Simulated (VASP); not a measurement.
Consider the following.

```
EuS
1.0
    0.00000     2.99934     2.99934
    2.99934     0.00000     2.99934
    2.99934     2.99934     0.00000
Eu S
1 1
Direct
  0.00000   0.00000   0.00000
  0.50000   0.50000   0.50000
```

The numbers are results of vdW-DF2, VASP's PBE PAW potentials (set 64) (plane waves; VASP), not measurements. Numerical set-up: 520 eV cut-off, Gaussian smearing of 0.050 eV, potentials Eu_2 S.

The 4f electrons are frozen in the core of the lanthanide potential, so 4f levels, which can set the real gap, and their magnetism are missing.

Problem. Give the energies of bands 5 to 10 at the high-symmetry points, in eV from the valence-band maximum.

Solution. 
```json
[
 {"band": "5", "Γ": "0.00", "X": "-1.26", "U": "-1.41", "L": "-2.59", "W": "-1.39"},
 {"band": "6", "Γ": "0.00", "X": "-0.41", "U": "-1.17", "L": "-1.19", "W": "-1.04"},
 {"band": "7", "Γ": "0.00", "X": "-0.41", "U": "-0.81", "L": "-1.19", "W": "-1.04"},
 {"band": "8", "Γ": "3.70", "X": "2.23", "U": "3.56", "L": "5.79", "W": "4.70"},
 {"band": "9", "Γ": "4.08", "X": "6.08", "U": "6.52", "L": "6.16", "W": "4.70"},
 {"band": "10", "Γ": "4.08", "X": "6.18", "U": "6.99", "L": "6.68", "W": "6.52"}
]
```

The gap is indirect, 2.23 eV, from the valence maximum at Γ to the conduction minimum at X.

The compound is EuS in the rock salt structure. It was relaxed first.
